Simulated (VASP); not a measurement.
# A VASP study of BaSn5 (r2SCAN): structure first, properties next, part 3 of 5

Aim: relax BaSn5 with r2SCAN, compute its properties on that cell and hold them against experiment. The start is a computed cell from the Materials Project.

VASP 6.6.1, plane waves and PAW; the level of theory is named at each step.

So far. Step 3 (Density, ELF and potential (r2SCAN)): In this run the pressure is -0.02 GPa, small enough to go on. Step 4 (Bands along the symmetry lines (r2SCAN)): There is no gap at this level. The relaxed cell has a = 5.427, c = 7.204 Å (conventional setting).

### 5. Density of states (r2SCAN)

Level of this step: r2SCAN; plane waves and PAW (Ba_sv, Sn_d) (VASP).

Here the states are counted by energy and projected on the atoms. The mesh is finer than in the run before.

The input, INCAR:

```
SYSTEM = BaSn5
PREC = Accurate
ENCUT = 400
EDIFF = 1E-06
NELM = 100
ISMEAR = -5
SIGMA = 0.2
LREAL = .FALSE.
ALGO = Normal
METAGGA = R2SCAN
LASPH = .TRUE.
NBANDS = 59
LORBIT = 11
LWAVE = .FALSE.
LCHARG = .FALSE.
KPAR = 4
NEDOS = 2001
```

The input, POSCAR:

```
BaSn5
1.0
    5.4266290551      0.0000000000      0.0000000000
   -2.7133145276      4.6995986187      0.0000000000
    0.0000000000      0.0000000000      7.2043089875
Ba Sn
1 5
Direct
    0.0000000000      0.0000000000      0.5000000000
    0.6666666700      0.3333333300      0.7974050852
    0.0000000000      0.0000000000      0.0000000000
    0.6666666700      0.3333333300      0.2025949148
    0.3333333300      0.6666666700      0.2025949148
    0.3333333300      0.6666666700      0.7974050852
```

The input, KPOINTS:

```
Automatic mesh
0
Gamma
9 9 6
0 0 0
```

Potentials, in the order of the species: Ba_sv and Sn_d (PBE family, release 64).

The run is started by

```console
mpirun -np 4 vasp_std
```

Output:

```text
[... set-up lines as in an earlier step ...]
 entering main loop
       N       E                     dE             d eps       ncg     rms          rms(c)
DAV:   1     0.716893832299E+03    0.71689E+03   -0.32401E+04  6080   0.172E+03
DAV:   2    -0.219348038928E+02   -0.73883E+03   -0.70188E+03  5672   0.512E+02
DAV:   3    -0.156078511031E+03   -0.13414E+03   -0.13078E+03  6658   0.185E+02
DAV:   4    -0.164393287297E+03   -0.83148E+01   -0.82248E+01  7506   0.495E+01
DAV:   5    -0.164753032365E+03   -0.35975E+00   -0.36014E+00  8333   0.908E+00    0.690E+00
DAV:   6    -0.151723276129E+03    0.13030E+02   -0.37070E+00  7299   0.163E+01    0.355E+00
DAV:   7    -0.151751536247E+03   -0.28260E-01   -0.20699E-01  6950   0.231E+00    0.162E+00
DAV:   8    -0.151761180703E+03   -0.96445E-02   -0.33637E-02  7358   0.995E-01    0.190E-01
DAV:   9    -0.151761988020E+03   -0.80732E-03   -0.58774E-03  7153   0.642E-01    0.120E-01
DAV:  10    -0.151762218638E+03   -0.23062E-03   -0.84179E-04  7036   0.327E-01    0.484E-02
DAV:  11    -0.151762277995E+03   -0.59357E-04   -0.19275E-04  6288   0.982E-02    0.190E-02
DAV:  12    -0.151762270241E+03    0.77538E-05   -0.27219E-05  8180   0.342E-02    0.897E-03
DAV:  13    -0.151762269270E+03    0.97138E-06   -0.77445E-06  7210   0.205E-02
   1 F= -.15176227E+03 E0= -.15176227E+03  d E =0.000000E+00
 -----------------------------------------------------------------------------
|                                                                             |
|           W    W    AA    RRRRR   N    N  II  N    N   GGGG   !!!           |
|           W    W   A  A   R    R  NN   N  II  NN   N  G    G  !!!           |
|           W    W  A    A  R    R  N N  N  II  N N  N  G       !!!           |
|           W WW W  AAAAAA  RRRRR   N  N N  II  N  N N  G  GGG   !            |
|           WW  WW  A    A  R   R   N   NN  II  N   NN  G    G                |
|           W    W  A    A  R    R  N    N  II  N    N   GGGG   !!!           |
|                                                                             |
|     Tetrahedron method does not include variations of the Fermi             |
|     occupations, so forces and stress will be inaccurate. We suggest        |
|     using a different smearing scheme ISMEAR = 1 or 2 for metals in         |
|     relaxations.                                                            |
|                                                                             |
 -----------------------------------------------------------------------------
```

Elapsed: 1.9 min, on 4 MPI ranks of Intel Xeon 6975P-C (Granite Rapids), shared host; peak memory 1.7 GiB; 6.9 min of CPU time.

OUTCAR, selected parts (step 5):

```text
   k-points           NKPTS =     48   k-points in BZ     NKDIM =     48   number of bands    NBANDS=     59

   NELECT =      80.0000    total number of electrons

 E-fermi :   6.5638

 k-point     1 :       0.0000    0.0000    0.0000
  band No.  band energies     occupation
    ...
     38       4.6617      2.00000
     39       4.6618      2.00000
     40       5.6694      2.00000
     41       5.6695      2.00000
     42       6.5688      1.99814
     43       7.0703      0.00000
     44       7.1585      0.00000
     45       7.1586      0.00000
     46       9.0048      0.00000
     47       9.0048      0.00000
    ...

  Total       -0.6003059     -0.6003059      1.0036606      0.0000000     -0.0000000     -0.0000000
  in kB       -5.2347980     -5.2347980      8.7521395      0.0000000     -0.0000000     -0.0000000
  external PRESSURE =      -0.5724855 kB  Pullay stress =       0.0000000 kB

 POSITION                                       TOTAL-FORCE (eV/Angst)
 -----------------------------------------------------------------------------------
      0.00000      0.00000      3.60215         0.000000      0.000000      0.000000
      2.71331      1.56653      5.74475        -0.000000      0.000000     -0.122253
      0.00000      0.00000      0.00000        -0.000000      0.000000      0.000000
      2.71331      1.56653      1.45956        -0.000000     -0.000000      0.122253
     -0.00000      3.13307      1.45956        -0.000000      0.000000      0.122253
     -0.00000      3.13307      5.74475         0.000000      0.000000     -0.122253
 -----------------------------------------------------------------------------------
    total drift:                                0.000000      0.000000      0.000000

  FREE ENERGIE OF THE ION-ELECTRON SYSTEM (eV)
  ---------------------------------------------------
  free  energy   TOTEN  =      -151.7622692696 eV

  energy  without entropy=     -151.7622692696  energy(sigma->0) =     -151.76226927

[... 6 parts as in an earlier step ...]

[... 10 further parts left out ...]
```

On this mesh force components of up to 0.12 eV/Å appear, so the relaxed positions are not converged with the sampling. With tetrahedra the forces and stress of a metal are not exact derivatives of the energy.

Numbers from this step:

```
SCF cycles             : 13
irreducible k-points   : 48
free energy (TOTEN)    : -151.7623 eV
Fermi energy           : 6.564 eV
pressure               : -0.05725 GPa
DOS at the Fermi level : 2.314 states/eV/cell
```

The density of states has structure finer than the step of the table below, so its rows give means over 0.5 eV, whole bins alone (the curve runs from -12.0 to 3.67 eV). Peaks (eV: height): total -1.77: 6.05, 2.01: 4.83, 2.62: 6.20, 3.41: 5.86; Sn p -2.83: 1.81, -1.77: 2.39, -0.81: 1.76, 2.62: 1.47; Sn s -9.68: 0.858, -8.10: 1.39, -7.48: 2.19, -6.43: 1.71; Ba d 2.80: 1.12, 3.24: 1.24; Sn d -1.77: 0.132, -0.81: 0.126, 2.01: 0.219, 3.41: 0.322.

States under -12.0 eV and over 3.7 eV are left out. The density of states by energy, zero at the Fermi level; means over each step; values in states/eV/cell:

| energy (eV) | total | Sn p | Sn s | Ba d | Sn d | Ba s |
| --- | --- | --- | --- | --- | --- | --- |
| -11.5 | 7.5e-4 | 1.1e-5 | 4.0e-4 | 0 | 0 | 2.0e-6 |
| -11.0 | 0.574 | 0.0142 | 0.298 | 1.8e-4 | 2.7e-4 | 0.00113 |
| -10.5 | 1.04 | 0.0392 | 0.533 | 6.1e-4 | 0.00150 | 0.00139 |
| -10.0 | 1.13 | 0.0603 | 0.577 | 0.00117 | 0.00289 | 9.6e-4 |
| -9.5 | 1.13 | 0.0735 | 0.574 | 0.00173 | 0.00405 | 4.5e-4 |
| -9.0 | 0.516 | 0.0396 | 0.257 | 8.7e-4 | 0.00303 | 5.5e-4 |
| -8.5 | 1.73 | 0.119 | 0.875 | 0.00251 | 0.0129 | 0.00385 |
| -8.0 | 1.97 | 0.113 | 1.03 | 0.00397 | 0.0183 | 0.00398 |
| -7.5 | 2.79 | 0.171 | 1.48 | 0.00974 | 0.0304 | 0.00259 |
| -7.0 | 1.98 | 0.124 | 1.09 | 0.00839 | 0.0254 | 6.9e-4 |
| -6.5 | 2.49 | 0.143 | 1.42 | 0.0121 | 0.0329 | 0.00142 |
| -6.0 | 2.34 | 0.156 | 1.34 | 0.0123 | 0.0236 | 0.00144 |
| -5.5 | 0.938 | 0.0795 | 0.519 | 0.00596 | 0.00755 | 4.6e-4 |
| -5.0 | 0.523 | 0.0529 | 0.281 | 0.00400 | 0.00403 | 1.4e-4 |
| -4.5 | 0.409 | 0.0501 | 0.212 | 0.00308 | 0.00239 | 9.6e-5 |
| -4.0 | 1.43 | 0.496 | 0.197 | 0.0108 | 0.0126 | 0.00358 |
| -3.5 | 2.67 | 0.994 | 0.211 | 0.0224 | 0.0278 | 0.0168 |
| -3.0 | 2.78 | 1.08 | 0.135 | 0.0258 | 0.0389 | 0.0123 |
| -2.5 | 3.31 | 1.29 | 0.188 | 0.0562 | 0.0523 | 0.00974 |
| -2.0 | 4.11 | 1.63 | 0.182 | 0.111 | 0.0791 | 0.00599 |
| -1.5 | 2.64 | 1.04 | 0.0922 | 0.0933 | 0.0625 | 0.00259 |
| -1.0 | 3.73 | 1.43 | 0.257 | 0.117 | 0.0971 | 0.00685 |
| -0.5 | 2.42 | 0.900 | 0.210 | 0.0807 | 0.0729 | 0.00350 |
| 0.0 | 2.44 | 0.916 | 0.191 | 0.0835 | 0.0787 | 0.00622 |
| 0.5 | 2.70 | 0.991 | 0.233 | 0.0943 | 0.0971 | 0.00989 |
| 1.0 | 2.89 | 0.968 | 0.209 | 0.149 | 0.126 | 0.0176 |
| 1.5 | 3.10 | 0.970 | 0.199 | 0.223 | 0.148 | 0.0211 |
| 2.0 | 4.25 | 1.25 | 0.306 | 0.414 | 0.194 | 0.0258 |
| 2.5 | 5.03 | 1.26 | 0.302 | 0.804 | 0.212 | 0.0266 |
| 3.0 | 5.05 | 1.14 | 0.178 | 1.08 | 0.246 | 0.0188 |

Force by atom:

```csv
atom,x (eV/Å),y (eV/Å),z (eV/Å),size
Ba1,0.000,0.000,0.000,0.000
Sn2,0.000,0.000,-0.122,0.122
Sn3,0.000,0.000,0.000,0.000
Sn4,0.000,0.000,0.122,0.122
Sn5,0.000,0.000,0.122,0.122
Sn6,0.000,0.000,-0.122,0.122
```

The finer mesh and the other smearing move the Fermi level by +0.09 eV from the 6×6×4 run, one measure of the sampling error in the zero of the bands above. Of the states within 0.3 eV of the Fermi level, the largest shares in the PAW spheres are Sn p 38 % and Sn s 8 %. The rest lies in smaller channels or between the spheres.

[end of part 3 of 5]

[Lines on the potential files, build, host, timing and source positions are cut from VASP's logs without a mark.]

[Logs are printed without paths, hosts, clocks, repeated set-up lines and the standing remarks that a program may print on its own settings, such as how far it seeks lower states.]

[Hosts, paths, dates, database ids (printed as entryN), source tags and the programs' standing remarks are cut or masked in the printed files.]

[A measured line is paired with the nearest computed mode of its activity, which favours agreement.]

[In band tables of VASP the shares of atoms and orbitals are scaled to a sum of 1 inside the atoms' spheres.]
